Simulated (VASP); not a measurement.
# BaHg (Pm-3m) in VASP: further runs

The runs below take BaHg through relaxation of cell and atoms, with r2SCAN.

All numbers are computed with VASP 6.6.1; they aren't measurements. Logs are shortened: lines on timing, memory, paths and dates and some standing lists are left out, and cuts for length are marked.

### 1 The cell of the first run

Symmetry: Pm-3m, No. 221, cubic system. The conventional cell has a = 4.180 Å, b = 4.180 Å, c = 4.180 Å, α = 90.00°, β = 90.00°, γ = 90.00°. Within 4.8 Å of Ba (site symmetry m-3m) lie 8 Hg at 3.62 Å and 6 Ba at 4.18 Å. Hg (site symmetry m-3m) has 8 Ba at 3.62 Å and 6 Hg at 4.18 Å within 4.8 Å.

### 2 Relaxation of cell and atoms, r2SCAN, target pressure 10 GPa, at which the enthalpy is minimised

File POSCAR:

```
BaHg
1.0
    4.1800000000      0.0000000000      0.0000000000
    0.0000000000      4.1800000000      0.0000000000
    0.0000000000      0.0000000000      4.1800000000
Ba Hg
1 1
Direct
    0.0000000000      0.0000000000      0.0000000000
    0.5000000000      0.5000000000      0.5000000000
```

File INCAR.step1:

```
SYSTEM = BaHg
PREC = Accurate
ENCUT = 550
ISMEAR = -1
SIGMA = 0.05
LREAL = .False.
LASPH = .True.
NELM = 120
GGA = PE
ALGO = Normal
EDIFF = 1E-5
LWAVE = .True.
LCHARG = .False.
GGA_COMPAT = .False.
IBRION = 2
ISIF = 3
EDIFFG = -0.005
NELMIN = 4
NSW = 100
```

File INCAR.step2:

```
SYSTEM = BaHg
PREC = Accurate
ENCUT = 550
EDIFF = 1E-7
ISMEAR = -1
SIGMA = 0.05
LREAL = .False.
LASPH = .True.
NELM = 120
ALGO = Normal
ISIF = 3
LWAVE = .False.
LCHARG = .False.
METAGGA = R2SCAN
LMIXTAU = .True.
IBRION = 2
NSW = 80
EDIFFG = -0.03
PSTRESS = 100.0
ISTART = 1
GGA_COMPAT = .False.
NELMIN = 4
```

File KPOINTS:

```
Automatic mesh
0
Gamma
  5 5 5
  0 0 0
```

Potentials or basis: VASP PAW PBE potentials, release 64 (Ba_sv, Hg_sv_GW).

Launch:

```bash
> cat potpaw_PBE.64/Ba_sv/POTCAR potpaw_PBE.64/Hg_sv_GW/POTCAR > POTCAR
> cp INCAR.step1 INCAR
> mpirun -np 1 vasp_std > vasp.out
> cp INCAR.step2 INCAR
> mpirun -np 1 vasp_std > vasp.out
```

OUTCAR:

```text
SYSTEM = BaHg
   PREC = Accurate
   ENCUT = 550
   EDIFF = 1E-7
   ISMEAR = -1
   LREAL = .False.
   LASPH = .True.
   NELM = 120
   ISIF = 3
   METAGGA = R2SCAN
   IBRION = 2
   NSW = 80
   EDIFFG = -0.03
   PSTRESS = 100.0
   ISTART = 1
   NELMIN = 4

 ion  position               nearest neighbor table
   1  0.000  0.000  0.000-   2 3.62   2 3.62   2 3.62   2 3.62   2 3.62   2 3.62   2 3.62   2 3.62

   2  0.500  0.500  0.500-   1 3.62   1 3.62   1 3.62   1 3.62   1 3.62   1 3.62   1 3.62   1 3.62

  LATTYP: Found a simple cubic cell.
 ALAT       =     4.1800000000

  Lattice vectors:

 A1 = (   4.1800000000,   0.0000000000,   0.0000000000)
 A2 = (   0.0000000000,   4.1800000000,   0.0000000000)
 A3 = (   0.0000000000,   0.0000000000,   4.1800000000)

Analysis of symmetry for initial positions (statically):
=====================================================================
 Subroutine PRICEL returns:
 Original cell was already a primitive cell.

 Routine SETGRP: Setting up the symmetry group for a
 simple cubic supercell.

 Subroutine GETGRP returns: Found 48 space group operations
 (whereof 48 operations were pure point group operations)
 out of a pool of 48 trial point group operations.

The static configuration has the point symmetry O_h .

Analysis of symmetry for dynamics (positions and initial velocities):
=====================================================================
 Subroutine PRICEL returns:
 Original cell was already a primitive cell.

 Routine SETGRP: Setting up the symmetry group for a
 simple cubic supercell.

 Subroutine GETGRP returns: Found 48 space group operations
 (whereof 48 operations were pure point group operations)
 out of a pool of 48 trial point group operations.

The dynamic configuration has the point symmetry O_h .

 Subroutine INISYM returns: Found 48 space group operations
 (whereof 48 operations are pure point group operations),
 and found     1 'primitive' translations

----------------------------------------------------------------------------------------

                                     Primitive cell

  volume of cell :      73.0346

  direct lattice vectors                    reciprocal lattice vectors
     4.180000000  0.000000000  0.000000000     0.239234450  0.000000000  0.000000000
     0.000000000  4.180000000  0.000000000     0.000000000  0.239234450  0.000000000
     0.000000000  0.000000000  4.180000000     0.000000000  0.000000000  0.239234450

  length of vectors
     4.180000000  4.180000000  4.180000000     0.239234450  0.239234450  0.239234450

[... 46 lines left out ...]
  0.400000  0.400000  0.400000      8.000000
   k-points           NKPTS =     10   k-points in BZ     NKDIM =     10   number of bands    NBANDS=     19
   number of dos      NEDOS =    301   number of ions     NIONS =      2
   total plane-waves  NPLWV =  32768
   dimension x,y,z NGX =    32 NGY =   32 NGZ =   32
   dimension x,y,z NGXF=    64 NGYF=   64 NGZF=   64
   ions per type =               1   1
   NGX,Y,Z   is equivalent  to a cutoff of  12.73, 12.73, 12.73 a.u.
   NGXF,Y,Z  is equivalent  to a cutoff of  25.45, 25.45, 25.45 a.u.
 SYSTEM =  BaHg
   PREC   = accura    normal or accurate (medium, high low for compatibility)
   ISTART =      1    job   : 0-new  1-cont  2-samecut
   ICHARG =      0    charge: 1-file 2-atom 10-const
   ISPIN  =      1    spin polarized calculation?
   LNONCOLLINEAR =      F non collinear calculations
   LSORBIT =      F    spin-orbit coupling
   LASPH  =      T    aspherical Exc in radial PAW
   ENCUT  =  550.0 eV  40.42 Ry    6.36 a.u.   7.99  7.99  7.99*2*pi/ulx,y,z
   NELM   =    120;   NELMIN=  4; NELMDL=  0     # of ELM steps
   EDIFF  = 0.1E-06   stopping-criterion for ELM
   LREAL  =      F    real-space projection
   EDIFFG = -.3E-01   stopping-criterion for IOM
   NSW    =     80    number of steps for IOM
   IBRION =      2    ionic relax: 0-MD 1-quasi-New 2-CG
   NFREE  =      1    steps in history (QN), initial steepest desc. (CG)
   ISIF   =      3    stress and relaxation
   ISYM   =      2    0-nonsym 1-usesym 2-fastsym
   POTIM  = 0.5000    time-step for ionic-motion
   TEBEG  =    0.0;   TEEND  =   0.0 temperature during run
   PSTRESS=  100.0 pullay stress
   NELECT =      30.0000    total number of electrons
   NUPDOWN=      -1.0000    fix difference up-down
   EMIN   =  10.00;   EMAX   =-10.00  energy-range for DOS
   EFERMI =   0.00;   METHOD = LEGACY
   ISMEAR =    -1;   SIGMA  =   0.05  broadening in eV -4-tet -1-fermi 0-gaus
   EFERMI_NEDOS =   21; number of points for ismear=-14 and -15
   IALGO  =     38    algorithm
   IMIX   =      4    mixing-type and parameters
     AMIX     =   0.40;   BMIX     =  1.00
     AMIX_MAG =   1.60;   BMIX_MAG =  1.00
  volume/ion in A,a.u.               =      36.52       246.43
  Fermi-wavevector in a.u.,A,eV,Ry     =   1.216949  2.299700 20.149743  1.480964
  Thomas-Fermi vector in A             =   2.352286
   LORBIT       =      0    0 simple, 1 ext, 2 COOP (PROOUT), +10 PAW based schemes
   METAGGA = R2SCAN    functional components
   LHFCALC =     F    Hartree Fock is set to
   AEXX    =    0.0000 exact exchange contribution
   IVDW    =     0    specifies the selected vdW correction
   LEPSILON=     F    determine dielectric tensor
   LRPA    =     F    only Hartree local field effects (RPA)
 conjugate gradient relaxation of ions
 non-spin polarized calculation
  energy-cutoff  :      550.00
  volume of cell :       73.03
 maximum number of plane-waves:      2164
 NGX is ok and might be reduce to    32
   NGX = 15   NGY = 15   NGZ = 15

--------------------------------------- Ionic step        1  -------------------------------------------

 number of electron      30.0000005 magnetization

 Free energy of the ion-electron system (eV)
  ---------------------------------------------------
  ext. energy  EPLUGINS =         0.00000000
  ---------------------------------------------------
  free energy    TOTEN  =       -76.86805468 eV

  energy without entropy =      -76.85317426  energy(sigma->0) =      -76.86061447

 E-fermi :   3.7228     XC(G=0):  -9.7596

 val. band max:        3.6680162177   @ k =   0.4000   0.4000   0.0000
 cond. band min:       3.8267223772   @ k =   0.4000   0.4000   0.4000
 fundamental gap:      0.1587061595
 Fermi energy:         3.7228363870

 k-point     1 :       0.0000    0.0000    0.0000
  band No.  band energies     occupation
      1    -114.0926      2.00000
      2     -61.7960      2.00000
      3     -61.7960      2.00000
      4     -61.7960      2.00000
      5     -25.8467      2.00000
      6     -10.4523      2.00000
[... 322 lines left out ...]
--------------------------------------- Ionic step        4  -------------------------------------------

 number of electron      29.9999997 magnetization

 Free energy of the ion-electron system (eV)
  ---------------------------------------------------
  ext. energy  EPLUGINS =         0.00000000
  ---------------------------------------------------
  free energy    TOTEN  =       -76.50120361 eV

  energy without entropy =      -76.48958750  energy(sigma->0) =      -76.49539555

 E-fermi :   5.3446     XC(G=0): -10.8839

 val. band max:        5.0767548030   @ k =   0.4000   0.4000   0.2000
 cond. band min:       5.3597023890   @ k =   0.4000   0.4000   0.0000
 fundamental gap:      0.2829475860
 Fermi energy:         5.3445740708

 k-point     1 :       0.0000    0.0000    0.0000
  band No.  band energies     occupation
      1    -112.9423      2.00000
      2     -60.6427      2.00000
      3     -60.6427      2.00000
      4     -60.6427      2.00000
      5     -24.0445      2.00000
      6      -8.5434      2.00000
[... 242 lines left out ...]
  energy  without entropy=      -76.4895874970  energy(sigma->0) =      -76.49539555

  enthalpy is  TOTEN    =       -72.8457399017 eV   P V=        3.6554637091

 reached required accuracy - stopping structural energy minimisation
```

OUTCAR.step1:

```text
SYSTEM = BaHg
   PREC = Accurate
   ENCUT = 550
   ISMEAR = -1
   LREAL = .False.
   LASPH = .True.
   NELM = 120
   GGA = PE
   EDIFF = 1E-5
   IBRION = 2
   ISIF = 3
   EDIFFG = -0.005
[... 298 lines left out ...]
 cond. band min:       3.6590424041   @ k =   0.4000   0.4000   0.4000
 fundamental gap:      0.1745203975
 Fermi energy:         3.5504633015

 k-point     1 :       0.0000    0.0000    0.0000
  band No.  band energies     occupation
      1    -111.7777      2.00000
      2     -60.0937      2.00000
      3     -60.0937      2.00000
      4     -60.0937      2.00000
      5     -25.0219      2.00000
      6     -10.0471      2.00000
[... 238 lines left out ...]
  FREE ENERGIE OF THE ION-ELECTRON SYSTEM (eV)
  ---------------------------------------------------
  free  energy   TOTEN  =        -3.1395727216 eV

  energy  without entropy=       -3.1242182621  energy(sigma->0) =       -3.13189549

 reached required accuracy - stopping structural energy minimisation
```

OSZICAR.step1:

```text
N       E                     dE             d eps       ncg     rms          rms(c)
DAV:   1     0.367192502834E+03    0.36719E+03   -0.18962E+04   444   0.175E+03
DAV:   2     0.453215167934E+02   -0.32187E+03   -0.30056E+03   388   0.645E+02
DAV:   3    -0.101937742242E+01   -0.46341E+02   -0.44489E+02   581   0.190E+02
[... 27 lines left out ...]
DAV:   2    -0.313981001679E+01    0.84472E-02   -0.35040E-02   505   0.309E+00    0.153E-01
DAV:   3    -0.313955861240E+01    0.25140E-03   -0.18978E-03   563   0.617E-01    0.972E-02
DAV:   4    -0.313955884566E+01   -0.23325E-06   -0.16412E-04   535   0.117E-01    0.422E-02
DAV:   5    -0.313957232450E+01   -0.13479E-04   -0.73068E-05   499   0.900E-02    0.257E-02
DAV:   6    -0.313957272160E+01   -0.39710E-06   -0.37660E-06   226   0.350E-02
   4 F= -.31395727E+01 E0= -.31318955E+01  d E =-.353156E-02
```

It took 7 min on 1 thread of AMD EPYC 7R43 (Zen 3), shared host; peak memory 0.18 GiB.

What came out:

* Free energy: -76.5012 eV
* Relaxed volume: 29.28 Å³/atom
* Relaxed cell: a = 3.883 Å, b = 3.883 Å, c = 3.883 Å, α = 90.00°, β = 90.00°, γ = 90.00°
* Space group after relaxing (to 0.1 Å): Pm-3m (No. 221)
* Energy change on relaxing (the run minimises the enthalpy): +183.4 meV/atom
* Ionic steps: 4
* Pressure after relaxing: 10.1 GPa
* Band gap on the k mesh: zero (bands 15 and 16 overlap by 2.42 eV)

The path:
```tsv
step	energy change (eV)	largest force (eV/Å)	pressure (GPa)	volume (Å³)
1	0.0000	0.0000	-0.13	73.03
2	1.0706	0.0000	21.83	51.25
3	0.3504	0.0000	9.82	58.83
4	0.3669	0.0000	10.13	58.57
```

Final structure:
```xyz
2
Lattice="3.8834 0.0000 0.0000 0.0000 3.8834 0.0000 0.0000 0.0000 3.8834" Properties=species:S:1:pos:R:3 pbc="T T T"
Ba    0.0000    0.0000    0.0000
Hg    1.9417    1.9417    1.9417
```

Caveat: the cell is relaxed towards a set pressure, so the run minimises the enthalpy, not the energy; the volume moved by over 15 % at a fixed basis, so the end points are rough; the PAW data sets were made with another functional, which shifts forces and pressure a little; spin-orbit coupling is left out, which moves the levels of the heavy elements.

(Continued in part 2 of 2.)
